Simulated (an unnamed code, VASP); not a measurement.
# Cross-check of AlGa7As8 between VASP and the unnamed code, part 2 of 3

Aim: how closely do two programs agree when they are given the same cell, functional and k mesh? The cell is taken from a series of runs on this material, whose earlier steps may have relaxed, scaled, displaced or heated it; both programs get it as it stands.

VASP 6.6.1 and the unnamed code.

So far: Starting point; VASP: relaxation of cell and atoms, PBEsol, pair 1.

## (3) the unnamed code: relaxation of cell and atoms, PBEsol, pair 1

Level of this step: the unnamed code beside VASP: Kohn-Sham DFT, plane waves, PBEsol (unnamed code).

The unnamed code runs on its PAW soft_1 files.

The same cell, functional, mesh and smearing now go to the unnamed code.

input.yaml reads:

```yaml
crystal:
  lattice:
    - [0.0, 5.653875, 5.653875]
    - [5.653875, 0.0, 5.653875]
    - [5.653875, 5.653875, 0.0]
  atoms:
    - { symbol: As, position: [0.375, 0.375, 0.375] }
    - { symbol: As, position: [0.375, 0.375, 0.875] }
    - { symbol: As, position: [0.375, 0.875, 0.375] }
    - { symbol: As, position: [0.375, 0.875, 0.875] }
    - { symbol: As, position: [0.875, 0.375, 0.375] }
    - { symbol: As, position: [0.875, 0.375, 0.875] }
    - { symbol: As, position: [0.875, 0.875, 0.375] }
    - { symbol: As, position: [0.875, 0.875, 0.875] }
    - { symbol: Ga, position: [0.0, 0.0, 0.5] }
    - { symbol: Ga, position: [0.0, 0.5, 0.0] }
    - { symbol: Ga, position: [1.0, 0.5, 0.5] }
    - { symbol: Ga, position: [0.5, 0.0, 0.0] }
    - { symbol: Ga, position: [0.5, 1.0, 0.5] }
    - { symbol: Ga, position: [0.5, 0.5, 0.0] }
    - { symbol: Ga, position: [0.5, 0.5, 0.5] }
    - { symbol: Al, position: [0.0, 0.0, 0.0] }
kpoints:
  mp_grid: { grid: [4, 4, 4] }
scf:
  occupations: { method: fermi_dirac, width: 0.02 }
hamiltonian:
  xc: pbesol
  pseudopotentials: { kind: paw, paw: { folder: soft_1 }, xc_functional: pbe }
basis:
  ecutwfc: 600
output:
  forces: true
  stress: true
relax:
  f_tol: 0.005
  max_steps: 70
  cell: { stress_tol: 0.02, p_target: 0 }
```

Started as:

```sh
> dft run input.yaml --threads 4 --pin off --max-ram 10240MiB --backend cpu --events-out ev --progress --plain --runs-dir out
```

Numbers of over 12 decimals in the logs are rounded to 6 here.

Log:

```text
Engine: dft, x86_64-unknown-linux-gnu
Pseudopotentials: kind: paw
Pseudopotential: As, paw, valence charge 15, recommended cutoff 420 eV (normal), soft_1/As.paw
Pseudopotential: Ga, paw, valence charge 13, recommended cutoff 420 eV (normal), soft_1/Ga.paw
Pseudopotential: Al, paw, valence charge 3, recommended cutoff 420 eV (normal), soft_1/Al.paw
Functional definition: PBEsol
  exchange = pbesol_x
  correlation = pbesol_c
Crystal: 16 atoms, lattice volume = 361.467 Å³
Basis set: ecut = 600 eV, 12039 PW (Γ), exchange–correlation on 128×128×128 points (8 copies of the dense FFT grid, shifted against one another)
Bands: 129, of which v1, the nominal top of the filled ones, is band 107 counted from 1 (106 counted from 0)
Symmetry: 24 space group operations
Space group: F-43m (ITA 216), of the structure as read, at distance tolerance 7.1e-5 Å
k-points: 8 of 64 (time reversal used)
Non-local potential: As, projectors of the file, l = 0: 2, l = 1: 2, l = 2: 3, l = 3: 1
Non-local potential: Ga, projectors of the file, l = 0: 2, l = 1: 2, l = 2: 3, l = 3: 1
Non-local potential: Al, projectors of the file, l = 0: 2, l = 1: 2, l = 2: 1
PAW form: soft (Blöchl's): semilocal exchange-correlation on the pseudo side does not see the compensation charge
PAW frozen core: As, regenerated for the run's functional, and the local potential with it (the file was generated under x = pbe(κ = 0.804, μ = 0.219515), c = pbe(β = 0.066725))
PAW frozen core: Ga, regenerated for the run's functional, and the local potential with it (the file was generated under x = pbe(κ = 0.804, μ = 0.219515), c = pbe(β = 0.066725))
PAW frozen core: Al, regenerated for the run's functional, and the local potential with it (the file was generated under x = pbe(κ = 0.804, μ = 0.219515), c = pbe(β = 0.066725))
PAW one-centre angular grid: As, 590 points (default); XC on 64 Gauss nodes
PAW one-centre angular grid: Ga, 590 points (default); XC on 64 Gauss nodes
PAW one-centre angular grid: Al, 110 points (default); XC on 64 Gauss nodes
Initial density: superposition of atomic densities (chi_scale 0.1, normalization cell, long waves kept (reshape's long-wave potential 0.02 eV rms))
Initial wavefunctions: pseudopotential atomic-orbital guess
Functional: x = pbesol(κ = 0.804, μ = 0.123457), c = pbesol(β = 0.046)
SCF iter   1: F=—  HF=-65237.466574 eV  |F-HF|=—  |Δ(HF+E_count)|=         —  Δρ=4.32e-2  dr2=3.92e0  ethr=3.10e-3  ⟨swp⟩=6.0  Hψ=3686  notcnv=0  defer=7
preconditioner: auto → Resta (q_TF=auto, 2.500 Å⁻¹)  ε∞=3.5  [insulator: Δε(μ)=0.643 eV  Ē_g=14.309 eV  σ=0.020 eV  W_gap=1.00  n_scr=112 (ndim 8)  ℏωp=22.6 eV  f_vac=0.000  D(μ)=0.00/eV (n_scr^D=0)  ε∞_Penn≈3.5]
SCF iter   2: F=—  HF=-65236.849768 eV  |F-HF|=—  |Δ(HF+E_count)|=   6.17e-1  Δρ=2.34e-2  dr2=1.36e0  ethr=1.83e-3  ⟨swp⟩=2.0  Hψ=1249  notcnv=0  defer=119
SCF iter   3: F=—  HF=-65236.510944 eV  |F-HF|=—  |Δ(HF+E_count)|=   3.39e-1  Δρ=2.75e-3  dr2=3.57e-2  ethr=6.33e-4  ⟨swp⟩=3.0  Hψ=1469  notcnv=0  defer=119
SCF iter   4: F=—  HF=-65236.488686 eV  |F-HF|=—  |Δ(HF+E_count)|=   2.23e-2  Δρ=1.92e-3  dr2=1.10e-2  ethr=1.67e-5  ⟨swp⟩=2.5  Hψ=1510  notcnv=0  defer=119
SCF iter   5: F=—  HF=-65236.494301 eV  |F-HF|=—  |Δ(HF+E_count)|=   5.61e-3  Δρ=6.46e-4  dr2=1.40e-3  ethr=5.12e-6  ⟨swp⟩=2.0  Hψ=1506  notcnv=0  defer=119
SCF iter   6: F=—  HF=-65236.494925 eV  |F-HF|=—  |Δ(HF+E_count)|=   6.25e-4  Δρ=1.62e-4  dr2=8.20e-5  ethr=6.54e-7  ⟨swp⟩=2.0  Hψ=1769  notcnv=0  defer=119
SCF iter   7: F=—  HF=-65236.494997 eV  |F-HF|=—  |Δ(HF+E_count)|=   7.14e-5  Δρ=4.00e-5  dr2=3.97e-6  ethr=3.83e-8  ⟨swp⟩=2.0  Hψ=1860  notcnv=0  defer=119
SCF iter   8: F=—  HF=-65236.495009 eV  |F-HF|=—  |Δ(HF+E_count)|=   1.28e-5  Δρ=1.53e-5  dr2=5.69e-7  ethr=1.85e-9  ⟨swp⟩=2.0  Hψ=1769  notcnv=0  defer=119
SCF iter   9: F=-65236.495010 eV  HF=-65236.495010 eV  |F-HF|=6.98e-8  |Δ(HF+E_count)|=   5.19e-7  Δρ=3.18e-6  dr2=4.90e-8  ethr=4.67e-11  ⟨swp⟩=4.0  Hψ=3471  notcnv=0
SCF 1 converged in 9 iterations: F = -65236.495010 eV  dr2 = 4.90e-8
  greatest PAW one-centre occupation: 0.999 electrons in one spin orbital (limit 2), on the As atom at site 4 (counted from 0), in its partial waves of l = 2
relax step   1: F+E_penalty+E_count = -65236.49500986 eV  Δ(F+E_penalty+E_count) = +0.000e0 eV  max|allowed force component| = 2.339e-2 eV/Å  Δτ_max = 0.0000 Å  P = +0.282 GPa  Ω = 361.467 Å³  (9 SCF iters, dr2 threshold 1.00e-7 eV, accepted)
[...]
relax step   2: F+E_penalty+E_count = -65236.49638636 eV  Δ(F+E_penalty+E_count) = -1.377e-3 eV  max|allowed force component| = 1.595e-3 eV/Å  Δτ_max = 0.0021 Å  P = +0.026 GPa  Ω = 362.779 Å³  energy of the carried Pulay correction = -1.608e-5 eV  (5 SCF iters, dr2 threshold 1.98e-7 eV, accepted)
[...]
relax step   3: F+E_penalty+E_count = -65236.49639849 eV  Δ(F+E_penalty+E_count) = -1.212e-5 eV  max|allowed force component| = 6.348e-4 eV/Å  Δτ_max = 0.0003 Å  P = -0.001 GPa  Ω = 362.921 Å³  energy of the carried Pulay correction = -1.781e-5 eV  (5 SCF iters, dr2 threshold 1.73e-9 eV, accepted)
[...]
relax step   4: F+E_penalty+E_count = -65236.49641667 eV  Δ(F+E_penalty+E_count) = -1.819e-5 eV  max|allowed force component| = 6.340e-4 eV/Å  Δτ_max = 0.0000 Å  P = -0.001 GPa  Ω = 362.921 Å³  stress off target by 8.90e-4 GPa  SCF on the basis re-selected at this cell (its energy is not comparable with the rows above)  (6 SCF iters)
basis re-selected at this cell: Δ(F+E_penalty+E_count) = -1.819e-5 eV, ΔP = +0.000 GPa vs the last step (what re-selecting the basis moved, of the pressure what is left beyond the Pulay correction that the steps carried, after the strain that the cell walked since its last selection, with what the two solves' SCF thresholds leave and, on support functions, any second-order correction that the steps lacked; it is no m [...]
SCF converged after 6 iterations
Free energy (F): -65236.496417 eV
Harris-Foulkes:  -65236.496417 eV  (|F-HF|=1.46e-11)
Internal energy: -65236.496417 eV  (E = F + TS)
E sigma→0 (E₀):  -65236.496417 eV
Entropy (-TS):   -0.000000 eV (-0.000 meV/atom)
Fermi energy:    7.801492 eV
--- Per-component energies (eV) ---
  E_band       = -2558.917268
  E_kinetic    = 1588.576562
  E_local      = -28617.719444  (includes V_loc(G=0)·N_el)
  E_nonlocal   = -3767.775083
  E_hartree    = 16506.761391
  E_xc         = -1037.267551
  E_vxc        = -1011.900566  (∫ρ·V_xc dr)
  E_paw        = -29892.678444  (= ΣΔE_a)
  E_vpaw       = -3763.621710  (= ΣTr[D̂ρ^β])
  E_aug_tail   = 0.000012  (compensation charges beyond the density's cutoff)
  E_ewald      = -20030.185294
  E_core_change = 13.791434  (= ΣΔE_core)
  E_smearing   = -0.000000  (= −TS)
  E_closure    = 0.000000  (closes the sum)
  Σ components = -65236.496417   (vs F -65236.496417, Δ=0.00e0)
--- Forces (eV/Å), atoms counted from 1 ---
  atom   1  As    -0.00043831    -0.00043831    -0.00043831
  atom   2  As     0.00043831     0.00043831    -0.00043831
  atom   3  As     0.00043831    -0.00043831     0.00043831
  atom   4  As     0.00063400    -0.00063400    -0.00063400
  atom   5  As    -0.00043831     0.00043831     0.00043831
  atom   6  As    -0.00063400     0.00063400    -0.00063400
  atom   7  As    -0.00063400    -0.00063400     0.00063400
  atom   8  As     0.00063400     0.00063400     0.00063400
  atom   9  Ga    -0.00000000     0.00000000    -0.00052330
  atom  10  Ga     0.00000000    -0.00052330     0.00000000
  atom  11  Ga     0.00052330     0.00000000     0.00000000
  atom  12  Ga    -0.00052330     0.00000000     0.00000000
  atom  13  Ga    -0.00000000     0.00052330     0.00000000
  atom  14  Ga     0.00000000     0.00000000     0.00052330
  atom  15  Ga    -0.00000000     0.00000000     0.00000000
  atom  16  Al    -0.00000000     0.00000000     0.00000000
  max |Σ_I F_I| component: 2.00e-17 eV/Å
--- Stress (GPa, compression-positive) ---
       -0.000890       0.000000      -0.000000
       -0.000000      -0.000890       0.000000
       -0.000000       0.000000      -0.000890
  P = ⅓ Tr σ = -0.0009 GPa (-0.009 kbar)
--- Relaxed structure (3 steps of the walk, 3 accepted, 1 SCFs on fresh bases) ---
  F+E_penalty+E_count = -65236.49641667 eV   max|allowed force component| = 6.340e-4 eV/Å   (the final SCF, on the basis selected at the relaxed cell)
  cell:  # Å, volume = 362.9207 Å³
    - [0, 5.661444, 5.661444]
    - [5.661444, 0, 5.661444]
    - [5.661444, 5.661444, 0]
  atoms:
    - { symbol: As, position: [0.375003, 0.375003, 0.375003] }
    - { symbol: As, position: [0.375003, 0.375003, 0.874992] }
    - { symbol: As, position: [0.375003, 0.874992, 0.375003] }
    - { symbol: As, position: [0.374960, 0.875013, 0.875013] }
    - { symbol: As, position: [0.874992, 0.375003, 0.375003] }
    - { symbol: As, position: [0.875013, 0.374960, 0.875013] }
    - { symbol: As, position: [0.875013, 0.875013, 0.374960] }
    - { symbol: As, position: [0.875013, 0.875013, 0.875013] }
    - { symbol: Ga, position: [-0.000168843, -0.000168843, 0.500169] }
    - { symbol: Ga, position: [-0.000168843, 0.500169, -0.000168843] }
    - { symbol: Ga, position: [0.999831, 0.500169, 0.500169] }
    - { symbol: Ga, position: [0.500169, -0.000168843, -0.000168843] }
    - { symbol: Ga, position: [0.500169, 0.999831, 0.500169] }
    - { symbol: Ga, position: [0.500169, 0.500169, -0.000168843] }
    - { symbol: Ga, position: [0.5, 0.5, 0.5] }
    - { symbol: Al, position: [0, 0, 0] }
```

Together with a second run for the bands and any earlier pass of the relaxation (not shown), it took 68 s on 4 threads of Intel Xeon Platinum 8581C at 2.30GHz (Emerald Rapids), shared host.

## (4) Comparison

Known differences besides the potentials themselves: the data sets hold 214 valence electrons in the unnamed code (on its PAW soft_1 files) and 134 in VASP; the cutoff is 600 eV in the unnamed code and 500 eV in VASP; the unnamed code makes its cores anew for this functional, VASP keeps those of its PBE data sets; the unnamed code adds a Pulay correction to the stress that steers its cell, VASP none. Total energies have different zeros and are not compared.

The two programs side by side:

```csv
quantity,unnamed code,VASP,difference
volume (Å³),362.92,363.66,-0.20 %
"edge a after relaxation, in the typed setting (Å)",8.007,8.012,-0.07 %
```

## (5) VASP: relaxation of cell and atoms, PBEsol, pair 2

The relaxed volume is the usual yardstick between codes: in a stiff, nearly cubic crystal its relative difference is about their pressure difference at one cell divided by the bulk modulus.

INCAR reads:

```
SYSTEM = Al5Ga3As8
PREC = Accurate
ENCUT = 500
EDIFF = 1E-07
NELM = 120
ISMEAR = -1
SIGMA = 0.02
LREAL = .FALSE.
ALGO = Normal
GGA = PS
NBANDS = 63
LORBIT = 11
LWAVE = .FALSE.
LCHARG = .FALSE.
ISIF = 3
IBRION = 2
NSW = 80
EDIFFG = -0.005
LASPH = .TRUE.
GGA_COMPAT = .FALSE.
NELMIN = 4
EFERMI = MIDGAP
KPAR = 4
```

POSCAR reads:

```
Al5Ga3As8
1.0
    0.0000000000      5.6573750000      5.6573750000
    5.6573750000      0.0000000000      5.6573750000
    5.6573750000      5.6573750000      0.0000000000
As Ga Al
8 3 5
Direct
    0.3750000000      0.3750000000      0.3750000000
    0.3750000000      0.3750000000      0.8750000000
    0.3750000000      0.8750000000      0.3750000000
    0.3750000000      0.8750000000      0.8750000000
    0.8750000000      0.3750000000      0.3750000000
    0.8750000000      0.3750000000      0.8750000000
    0.8750000000      0.8750000000      0.3750000000
    0.8750000000      0.8750000000      0.8750000000
    0.5000000000      0.0000000000      0.5000000000
    0.5000000000      0.5000000000      0.0000000000
    0.5000000000      0.5000000000      0.5000000000
    0.0000000000      0.0000000000      0.0000000000
    0.0000000000      0.0000000000      0.5000000000
    0.0000000000      0.5000000000      0.0000000000
    0.0000000000      0.5000000000      0.5000000000
    0.5000000000      0.0000000000      0.0000000000
```

KPOINTS reads:

```
Automatic mesh
0
Gamma
4 4 4
0 0 0
```

PAW data sets: As, Ga_d and Al (PBE family, release 64).

Started as:

```sh
> mpirun -np 4 vasp_std
```

Log:

```text
[banner, memory and clock lines left out]
running    4 mpi-ranks, on    1 nodes
[...]
[... a notice as in an earlier step ...]

 LDA part: xc-table for (Slater+PW92), standard interpolation
 POSCAR, INCAR and KPOINTS ok, starting setup
[...]
entering main loop
       N       E                     dE             d eps       ncg     rms          rms(c)
DAV:   1     0.702427891263E+03    0.70243E+03   -0.35901E+04  1668   0.153E+03
DAV:   2     0.438504418592E+02   -0.65858E+03   -0.61909E+03  1894   0.402E+02
DAV:   3    -0.711425653313E+02   -0.11499E+03   -0.10954E+03  1920   0.139E+02
DAV:   4    -0.792035760508E+02   -0.80610E+01   -0.79625E+01  2100   0.371E+01
[...]
DAV:  14    -0.775252834911E+02   -0.32592E-06   -0.27895E-07  1840   0.335E-03    0.810E-04
DAV:  15    -0.775252835965E+02   -0.10536E-06   -0.13269E-07  1172   0.154E-03    0.449E-04
DAV:  16    -0.775252836329E+02   -0.36433E-07   -0.31300E-08  1119   0.940E-04
   1 F= -.77525284E+02 E0= -.77525284E+02  d E =-.775253E+02
[... from here on, the cycles between the ionic steps are left out ...]
   2 F= -.77531606E+02 E0= -.77531606E+02  d E =-.632219E-02
   3 F= -.77533282E+02 E0= -.77533282E+02  d E =-.799813E-02
   4 F= -.77533456E+02 E0= -.77533456E+02  d E =-.173825E-03
   5 F= -.77533500E+02 E0= -.77533500E+02  d E =-.218282E-03
   6 F= -.77533506E+02 E0= -.77533506E+02  d E =-.618065E-05
 trial-energy change:   -0.000006  1 .order   -0.000006   -0.000011   -0.000002
 step:   1.2563(harm=  1.2563)  dis= 0.00028  next Energy=   -77.533506 (dE=-0.645E-05)
 reached required accuracy - stopping structural energy minimisation
```

From OUTCAR (step 5):

```text
  Total       -0.0181434     -0.0181434     -0.0181434      0.0032827     -0.0032827      0.0032827
  in kB       -0.0794926     -0.0794926     -0.0794926      0.0143826     -0.0143826      0.0143826
  external PRESSURE =      -0.0794926 kB  Pullay stress =       0.0000000 kB

 POSITION                                       TOTAL-FORCE (eV/Angst)
 -----------------------------------------------------------------------------------
      4.25676      4.25684      4.25684         0.001389     -0.001389     -0.001389
      7.09464      7.09469      4.25615        -0.000081      0.000081     -0.001267
      7.09464      4.25615      7.09469        -0.000081     -0.001267      0.000081
      9.93318      7.09469      7.09469         0.001267      0.000081      0.000081
      4.25589      7.09539      7.09539        -0.001304     -0.000014     -0.000014
      7.09394      9.93344      7.09539         0.000014      0.001304     -0.000014
      7.09394      7.09539      9.93344         0.000014     -0.000014      0.001304
      9.93229      9.93277      9.93277        -0.001545      0.001545      0.001545
      8.51200      5.67733      8.51363         0.000471     -0.000471     -0.000188
      8.51200      8.51363      5.67733         0.000471     -0.000188     -0.000471
      5.67570      5.67733      5.67733         0.000188     -0.000471     -0.000471
     11.35141     11.34903     11.34903         0.000266      0.000709      0.000709
      8.51603      8.51365     11.34903        -0.000709     -0.000266      0.000709
      8.51603     11.34903      8.51365        -0.000709      0.000709     -0.000266
      5.67840      8.51093      8.51093         0.000684     -0.000684     -0.000684
     11.34867      8.51639      8.51639        -0.000337      0.000337      0.000337
 -----------------------------------------------------------------------------------
    total drift:                               -0.000411      0.000412      0.000411

  FREE ENERGIE OF THE ION-ELECTRON SYSTEM (eV)
  ---------------------------------------------------
  free  energy   TOTEN  =       -77.5335062245 eV

  energy  without entropy=      -77.5335062245  energy(sigma->0) =      -77.53350622

[... 1 part as in an earlier step ...]

[... 3 further parts left out ...]
[key lines of the parts left out:]
E-fermi :   4.1913
```

## (6) the unnamed code: relaxation of cell and atoms, PBEsol, pair 2

The same cell, functional, mesh and smearing now go to the unnamed code.

The cell is taken from a series of runs on this material, whose earlier steps may have relaxed, scaled, displaced or heated it; both programs get it as it stands.

input.yaml, the sections that differ from step 3:

```yaml
crystal:
  lattice:
    - [0.0, 5.657375, 5.657375]
    - [5.657375, 0.0, 5.657375]
    - [5.657375, 5.657375, 0.0]
  atoms:
    - { symbol: As, position: [0.375, 0.375, 0.375] }
    - { symbol: As, position: [0.375, 0.375, 0.875] }
    - { symbol: As, position: [0.375, 0.875, 0.375] }
    - { symbol: As, position: [0.375, 0.875, 0.875] }
    - { symbol: As, position: [0.875, 0.375, 0.375] }
    - { symbol: As, position: [0.875, 0.375, 0.875] }
    - { symbol: As, position: [0.875, 0.875, 0.375] }
    - { symbol: As, position: [0.875, 0.875, 0.875] }
    - { symbol: Ga, position: [0.5, 0.0, 0.5] }
    - { symbol: Ga, position: [0.5, 0.5, 1.0] }
    - { symbol: Ga, position: [0.5, 0.5, 0.5] }
    - { symbol: Al, position: [0.0, 0.0, 0.0] }
    - { symbol: Al, position: [0.0, 0.0, 0.5] }
    - { symbol: Al, position: [0.0, 0.5, 0.0] }
    - { symbol: Al, position: [0.0, 0.5, 0.5] }
    - { symbol: Al, position: [0.5, 0.0, 0.0] }
# kpoints, scf, hamiltonian, basis, output, relax: as in step 3
```

Started as:

```sh
> dft run input.yaml --threads 4 --pin off --max-ram 10240MiB --backend cpu --events-out ev --progress --plain --runs-dir out
```

Log:

```text
[...]
Crystal: 16 atoms, lattice volume = 362.139 Å³
Basis set: ecut = 600 eV, 12039 PW (Γ), exchange–correlation on 128×128×128 points (8 copies of the dense FFT grid, shifted against one another)
Bands: 105, of which v1, the nominal top of the filled ones, is band 87 counted from 1 (86 counted from 0)
Symmetry: 6 space group operations
[...]
- { symbol: Ga, position: [0.500218, 0.500004, 0.999775] }
    - { symbol: Ga, position: [0.500218, 0.500004, 0.500004] }
    - { symbol: Al, position: [-0.000384278, 6.19895456200695e-6, 6.198954562006788e-6] }
    - { symbol: Al, position: [-0.000384278, 6.198954561975888e-6, 0.500372] }
    - { symbol: Al, position: [-0.000384278, 0.500372, 6.198954561997816e-6] }
    - { symbol: Al, position: [-0.000945813, 0.500315, 0.500315] }
    - { symbol: Al, position: [0.500944, -0.000314693, -0.000314693] }
[key lines of the parts left out:]
SCF converged after 5 iterations
Free energy (F): -52362.803601 eV
Fermi energy:    7.095052 eV
P = ⅓ Tr σ = -0.0029 GPa (-0.029 kbar)
```

Together with a second run for the bands and any earlier pass of the relaxation (not shown), it took 77 s on 4 threads of AMD EPYC 9B14 (Zen 4), shared host.

## (7) Comparison

What differs besides the data sets and the points named for the pairs above, as far as they apply: the data sets hold 174 valence electrons in the unnamed code (on its PAW soft_1 files) and 94 in VASP. Total energies have different zeros and are not compared.

Compared:

```csv
quantity,unnamed code,VASP,difference
volume (Å³),364.52,365.68,-0.32 %
"edge a after relaxation, in the typed setting (Å)",8.018,8.027,-0.11 %
```

(Part 2 of 3 ends here.)

[Lines on the potential files, build, host, timing and source positions are cut from VASP's logs without a mark.]

[Logs are printed without paths, hosts, clocks, repeated set-up lines and the standing remarks that a program may print on its own settings, such as how far it seeks lower states.]

[Hosts, paths, dates, database ids (printed as entryN), source tags and the programs' standing remarks are cut or masked in the printed files.]

[VASP runs that did not converge can be left out without a line of their own.]
